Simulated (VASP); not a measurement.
# Hf2As (Fm-3m) in VASP: relaxation of cell and atoms with PBE

Aim: the relaxation of cell and atoms of Hf2As with PBE.

Everything below comes from runs of VASP 6.6.1. Logs are shortened: lines on timing, memory, paths and dates and some standing lists are left out, and cuts for length are marked.

### Step 1. The cell of the first run

It takes space group Fm-3m (No. 225, cubic). Conventional cell: a = 6.612 Å, b = 6.612 Å, c = 6.612 Å, α = 90.00°, β = 90.00°, γ = 90.00°. Hf (site symmetry -43m) has 4 As at 2.86 Å and 6 Hf at 3.31 Å within 3.8 Å. Within 3.8 Å of As (site symmetry m-3m) lie 8 Hf at 2.86 Å.

The cell was generated, and may not be a known phase.

### Step 2. Relaxation of cell and atoms, PBE

INCAR reads:

```
ALGO = Normal
EDIFF = 1E-7
EDIFFG = -0.04
ENCUT = 500
GGA = PE
GGA_COMPAT = F
IBRION = 2
ISIF = 3
ISMEAR = 0
LASPH = T
LCHARG = F
LREAL = F
LWAVE = F
NELM = 120
NELMIN = 4
NSW = 90
PREC = Accurate
SIGMA = 0.1
```

KPOINTS reads:

```
k-points
0
Gamma
  4 4 4
```

POSCAR reads:

```
Hf2As
1.0
    0.0000000000      3.3062425300      3.3062425300
    3.3062425300      0.0000000000      3.3062425300
    3.3062425300      3.3062425300      0.0000000000
Hf As
2 1
Direct
    0.2500000000      0.2500000000      0.2500000000
    0.7500000000      0.7500000000      0.7500000000
    0.5000000000      0.5000000000      0.5000000000
```

Potentials or basis: VASP PAW PBE potentials, release 64 (Hf_pv, As).

Started as:

```bash
cat potpaw_PBE.64/Hf_pv/POTCAR potpaw_PBE.64/As/POTCAR > POTCAR
mpirun -np 1 vasp_std > vasp.out
```

OUTCAR:

```text
EDIFF = 1E-7
   EDIFFG = -0.04
   ENCUT = 500
   GGA = PE
   IBRION = 2
   ISIF = 3
   ISMEAR = 0
   LASPH = T
   LREAL = F
   NELM = 120
   NELMIN = 4
   NSW = 90
   PREC = Accurate

 ion  position               nearest neighbor table
   1  0.250  0.250  0.250-   3 2.86   3 2.86   3 2.86   3 2.86   2 3.31   2 3.31   2 3.31   2 3.31
                             2 3.31   2 3.31
   2  0.750  0.750  0.750-   3 2.86   3 2.86   3 2.86   3 2.86   1 3.31   1 3.31   1 3.31   1 3.31
                             1 3.31   1 3.31
   3  0.500  0.500  0.500-   1 2.86   1 2.86   1 2.86   1 2.86   2 2.86   2 2.86   2 2.86   2 2.86

  LATTYP: Found a face centered cubic cell.
 ALAT       =     6.6124850600

  Lattice vectors:

 A1 = (   0.0000000000,   3.3062425300,   3.3062425300)
 A2 = (   3.3062425300,   0.0000000000,   3.3062425300)
 A3 = (   3.3062425300,   3.3062425300,   0.0000000000)

Analysis of symmetry for initial positions (statically):
=====================================================================
 Subroutine PRICEL returns:
 Original cell was already a primitive cell.

 Routine SETGRP: Setting up the symmetry group for a
 face centered cubic supercell.

 Subroutine GETGRP returns: Found 48 space group operations
 (whereof 48 operations were pure point group operations)
 out of a pool of 48 trial point group operations.

The static configuration has the point symmetry O_h .

Analysis of symmetry for dynamics (positions and initial velocities):
=====================================================================
 Subroutine PRICEL returns:
 Original cell was already a primitive cell.

 Routine SETGRP: Setting up the symmetry group for a
 face centered cubic supercell.

 Subroutine GETGRP returns: Found 48 space group operations
 (whereof 48 operations were pure point group operations)
 out of a pool of 48 trial point group operations.

The dynamic configuration has the point symmetry O_h .

 Subroutine INISYM returns: Found 48 space group operations
 (whereof 48 operations are pure point group operations),
 and found     1 'primitive' translations

----------------------------------------------------------------------------------------

                                     Primitive cell

  volume of cell :      72.2827

  direct lattice vectors                    reciprocal lattice vectors
     0.000000000  3.306242530  3.306242530    -0.151229075  0.151229075  0.151229075
     3.306242530  0.000000000  3.306242530     0.151229075 -0.151229075  0.151229075
     3.306242530  3.306242530  0.000000000     0.151229075  0.151229075 -0.151229075

  length of vectors
     4.675733026  4.675733026  4.675733026     0.261936442  0.261936442  0.261936442

  position of ions in fractional coordinates (direct lattice)
     0.250000000  0.250000000  0.250000000
     0.750000000  0.750000000  0.750000000
     0.500000000  0.500000000  0.500000000

  ion indices of the primitive-cell ions
   primitive index   ion index
                 1           1
                 2           2
                 3           3

----------------------------------------------------------------------------------------

 KPOINTS: k-points

Automatic generation of k-mesh.
 Grid dimensions read from file:
 generate k-points for:    4    4    4

 Generating k-lattice:

  Cartesian coordinates                     Fractional coordinates (reciprocal lattice)
    -0.037807269  0.037807269  0.037807269     0.250000000  0.000000000  0.000000000
     0.037807269 -0.037807269  0.037807269     0.000000000  0.250000000  0.000000000
     0.037807269  0.037807269 -0.037807269     0.000000000  0.000000000  0.250000000

  Length of vectors
     0.065484110  0.065484110  0.065484110

  Shift w.r.t. Gamma in fractional coordinates (k-lattice)
     0.000000000  0.000000000  0.000000000

 Subroutine IBZKPT returns following result:
 ===========================================

 Found      8 irreducible k-points:

 Following reciprocal coordinates:
            Coordinates               Weight
  0.000000  0.000000  0.000000      1.000000
  0.250000  0.000000  0.000000      8.000000
  0.500000  0.000000  0.000000      4.000000
  0.250000  0.250000  0.000000      6.000000
  0.500000  0.250000  0.000000     24.000000
 -0.250000  0.250000  0.000000     12.000000
  0.500000  0.500000  0.000000      3.000000
 -0.250000  0.500000  0.250000      6.000000
   k-points           NKPTS =      8   k-points in BZ     NKDIM =      8   number of bands    NBANDS=     16
   number of dos      NEDOS =    301   number of ions     NIONS =      3
   total plane-waves  NPLWV =  46656
   dimension x,y,z NGX =    36 NGY =   36 NGZ =   36
   dimension x,y,z NGXF=    72 NGYF=   72 NGZF=   72
   ions per type =               2   1
   NGX,Y,Z   is equivalent  to a cutoff of  12.80, 12.80, 12.80 a.u.
   NGXF,Y,Z  is equivalent  to a cutoff of  25.60, 25.60, 25.60 a.u.
 SYSTEM =  unknown system
   PREC   = accura    normal or accurate (medium, high low for compatibility)
   ISTART =      0    job   : 0-new  1-cont  2-samecut
   ICHARG =      2    charge: 1-file 2-atom 10-const
   ISPIN  =      1    spin polarized calculation?
   LNONCOLLINEAR =      F non collinear calculations
   LSORBIT =      F    spin-orbit coupling
   LASPH  =      T    aspherical Exc in radial PAW
   ENCUT  =  500.0 eV  36.75 Ry    6.06 a.u.   8.52  8.52  8.52*2*pi/ulx,y,z
   NELM   =    120;   NELMIN=  4; NELMDL= -5     # of ELM steps
   EDIFF  = 0.1E-06   stopping-criterion for ELM
   LREAL  =      F    real-space projection
   EDIFFG = -.4E-01   stopping-criterion for IOM
   NSW    =     90    number of steps for IOM
   IBRION =      2    ionic relax: 0-MD 1-quasi-New 2-CG
   NFREE  =      1    steps in history (QN), initial steepest desc. (CG)
   ISIF   =      3    stress and relaxation
   ISYM   =      2    0-nonsym 1-usesym 2-fastsym
   POTIM  = 0.5000    time-step for ionic-motion
   TEBEG  =    0.0;   TEEND  =   0.0 temperature during run
   PSTRESS=    0.0 pullay stress
   NELECT =      25.0000    total number of electrons
   NUPDOWN=      -1.0000    fix difference up-down
   EMIN   =  10.00;   EMAX   =-10.00  energy-range for DOS
   EFERMI =   0.00;   METHOD = LEGACY
   ISMEAR =     0;   SIGMA  =   0.10  broadening in eV -4-tet -1-fermi 0-gaus
   EFERMI_NEDOS =   21; number of points for ismear=-14 and -15
   IALGO  =     38    algorithm
   IMIX   =      4    mixing-type and parameters
     AMIX     =   0.40;   BMIX     =  1.00
     AMIX_MAG =   1.60;   BMIX_MAG =  1.00
  volume/ion in A,a.u.               =      24.09       162.60
  Fermi-wavevector in a.u.,A,eV,Ry     =   1.149150  2.171579 17.967121  1.320546
  Thomas-Fermi vector in A             =   2.285821
   LORBIT       =      0    0 simple, 1 ext, 2 COOP (PROOUT), +10 PAW based schemes
   GGA     = PE    functional components
   LHFCALC =     F    Hartree Fock is set to
   AEXX    =    0.0000 exact exchange contribution
   IVDW    =     0    specifies the selected vdW correction
   LEPSILON=     F    determine dielectric tensor
   LRPA    =     F    only Hartree local field effects (RPA)
 conjugate gradient relaxation of ions
 non-spin polarized calculation
 Gauss-broadening in eV      SIGMA  =   0.10
  energy-cutoff  :      500.00
  volume of cell :       72.28
 maximum number of plane-waves:      1856
 NGX is ok and might be reduce to    36
   NGX = 17   NGY = 17   NGZ = 17

--------------------------------------- Ionic step        1  -------------------------------------------

 number of electron      25.0000002 magnetization

 Free energy of the ion-electron system (eV)
  ---------------------------------------------------
  ext. energy  EPLUGINS =         0.00000000
  ---------------------------------------------------
  free energy    TOTEN  =       -25.12254876 eV

  energy without entropy =      -25.10873781  energy(sigma->0) =      -25.11564328

------------------------ aborting loop because EDIFF is reached ----------------------------------------

  FORCE on cell =-STRESS in cart. coord.  units (eV):
  Direction    XX          YY          ZZ          XY          YZ          ZX
  --------------------------------------------------------------------------------------
  -------------------------------------------------------------------------------------
  Total       -5.2005693     -5.2005693     -5.2005693     -0.0000000     -0.0000000      0.0000000
  in kB     -115.2729358   -115.2729358   -115.2729358     -0.0000000     -0.0000000      0.0000000
  external PRESSURE =    -115.2729358 kB  Pullay stress =       0.0000000 kB

 VOLUME and BASIS-vectors are now :
 -----------------------------------------------------------------------------
  energy-cutoff  :      500.00
  volume of cell :       72.28
      direct lattice vectors                 reciprocal lattice vectors
     0.000000000  3.306242530  3.306242530    -0.151229075  0.151229075  0.151229075
     3.306242530  0.000000000  3.306242530     0.151229075 -0.151229075  0.151229075
     3.306242530  3.306242530  0.000000000     0.151229075  0.151229075 -0.151229075

 POSITION                                       TOTAL-FORCE (eV/Angst)
 -----------------------------------------------------------------------------------
      1.65312      1.65312      1.65312         0.000000      0.000000      0.000000
      4.95936      4.95936      4.95936        -0.000000     -0.000000     -0.000000
      3.30624      3.30624      3.30624        -0.000000      0.000000     -0.000000
 -----------------------------------------------------------------------------------
    total drift:                                0.000000      0.000000      0.000000

  FREE ENERGIE OF THE ION-ELECTRON SYSTEM (eV)
  ---------------------------------------------------
  free  energy   TOTEN  =       -25.1225487560 eV
[... 54 lines left out ...]
 VOLUME and BASIS-vectors are now :
 -----------------------------------------------------------------------------
  energy-cutoff  :      500.00
  volume of cell :       63.66
      direct lattice vectors                 reciprocal lattice vectors
    -0.000000000  3.169127294  3.169127294    -0.157772142  0.157772142  0.157772142
     3.169127294 -0.000000000  3.169127294     0.157772142 -0.157772142  0.157772142
     3.169127294  3.169127294  0.000000000     0.157772142  0.157772142 -0.157772142

 POSITION                                       TOTAL-FORCE (eV/Angst)
 -----------------------------------------------------------------------------------
      1.58456      1.58456      1.58456         0.000000     -0.000000      0.000000
      4.75369      4.75369      4.75369         0.000000      0.000000     -0.000000
      3.16913      3.16913      3.16913        -0.000000      0.000000     -0.000000
 -----------------------------------------------------------------------------------
    total drift:                                0.000000      0.000000      0.000000

  FREE ENERGIE OF THE ION-ELECTRON SYSTEM (eV)
  ---------------------------------------------------
  free  energy   TOTEN  =       -25.4858640155 eV

  energy  without entropy=      -25.4795397113  energy(sigma->0) =      -25.48270186

--------------------------------------- Ionic step        4  -------------------------------------------

 number of electron      25.0000001 magnetization

 Free energy of the ion-electron system (eV)
  ---------------------------------------------------
  ext. energy  EPLUGINS =         0.00000000
  ---------------------------------------------------
  free energy    TOTEN  =       -25.48619812 eV

  energy without entropy =      -25.47991280  energy(sigma->0) =      -25.48305546

 E-fermi :   5.4413     XC(G=0): -10.9742

 val. band max:        5.3906790913   @ k =   0.5000   0.0000   0.0000
 cond. band min:       5.6560574642   @ k =   0.5000   0.0000   0.0000
 fundamental gap:      0.2653783729
 Fermi energy:         5.4413379858

 k-point     1 :       0.0000    0.0000    0.0000
  band No.  band energies     occupation
      1     -25.3396      2.00000
      2     -25.3396      2.00000
      3     -25.3396      2.00000
      4     -25.0048      2.00000
      5     -25.0048      2.00000
      6     -25.0048      2.00000
[... 8 lines left out ...]
     15       9.5602      0.00000
     16       9.5602      0.00000

 k-point     2 :       0.2500    0.0000    0.0000
  band No.  band energies     occupation
      1     -25.3063      2.00000
      2     -25.2946      2.00000
      3     -25.2945      2.00000
      4     -25.0714      2.00000
      5     -25.0577      2.00000
      6     -25.0577      2.00000
[... 8 lines left out ...]
     15       8.0289      0.00000
     16       8.0289      0.00000
[... 125 lines left out ...]
 VOLUME and BASIS-vectors are now :
 -----------------------------------------------------------------------------
  energy-cutoff  :      500.00
  volume of cell :       63.46
      direct lattice vectors                 reciprocal lattice vectors
    -0.000000000  3.165823974  3.165823974    -0.157936766  0.157936766  0.157936766
     3.165823974 -0.000000000  3.165823974     0.157936766 -0.157936766  0.157936766
     3.165823974  3.165823974  0.000000000     0.157936766  0.157936766 -0.157936766

 POSITION                                       TOTAL-FORCE (eV/Angst)
 -----------------------------------------------------------------------------------
      1.58291      1.58291      1.58291         0.000000     -0.000000     -0.000000
      4.74874      4.74874      4.74874        -0.000000     -0.000000     -0.000000
      3.16582      3.16582      3.16582         0.000000      0.000000      0.000000
 -----------------------------------------------------------------------------------
    total drift:                                0.000000      0.000000      0.000000

  FREE ENERGIE OF THE ION-ELECTRON SYSTEM (eV)
  ---------------------------------------------------
  free  energy   TOTEN  =       -25.4861981161 eV

  energy  without entropy=      -25.4799128018  energy(sigma->0) =      -25.48305546

 reached required accuracy - stopping structural energy minimisation
```

Run time: 64 s. Hardware: 1 thread of Intel Xeon (Emerald Rapids), shared host; peak memory 0.21 GiB.

What came out:

| Quantity | Value |
| --- | --- |
| Free energy | -25.4862 eV |
| Relaxed volume | 21.15 Å³/atom |
| Relaxed cell | a = 4.477 Å, b = 4.477 Å, c = 4.477 Å, α = 60.00°, β = 60.00°, γ = 60.00° |
| Space group after relaxing (to 0.1 Å) | Fm-3m (No. 225) |
| Energy gained by relaxing | 121.2 meV/atom |
| Ionic steps | 4 |
| Pressure after relaxing | -0.1 GPa |
| Band gap on the k mesh | zero (an odd number of electrons rules out a gap without spin polarisation) |

The path:
```
step  energy change (eV)  largest force (eV/Å)  pressure (GPa)  volume (Å³)
   1              0.0000                0.0000          -11.53        72.28
   2              0.1030                0.0000           21.47        55.62
   3             -0.3633                0.0000           -0.46        63.66
   4             -0.3636                0.0000           -0.07        63.46
```

Final structure:
```
Hf As
1.0
     0.00000    3.16582    3.16582
     3.16582    0.00000    3.16582
     3.16582    3.16582    0.00000
Hf As
2 1
Direct
  0.25000 0.25000 0.25000
  0.75000 0.75000 0.75000
  0.50000 0.50000 0.50000
```

Levels at points of the mesh, in eV from the Fermi level:
```tsv
k point	band 8	band 9	band 10	band 11	band 12	band 13	band 14	band 15	band 16
(0.00, 0.00, 0.00)	-4.59	-4.59	-4.59	-1.66	-1.66	-0.96	4.12	4.12	4.12
(0.50, 0.00, 0.00)	-5.55	-3.83	-3.83	-0.05	-0.05	0.21	0.48	1.52	1.52
(0.50, 0.50, 0.00)	-6.25	-3.18	-3.18	-2.06	-1.64	-0.69	2.10	2.10	2.24
```

Caveat: the k points lie up to 0.43 Å⁻¹ apart in the final cell, too coarse for converged energies and pressures of a metal; spin-orbit coupling is left out, which moves the levels of the heavy elements.

The gap in the log of VASP goes by the Fermi energy; the results here count the filled bands.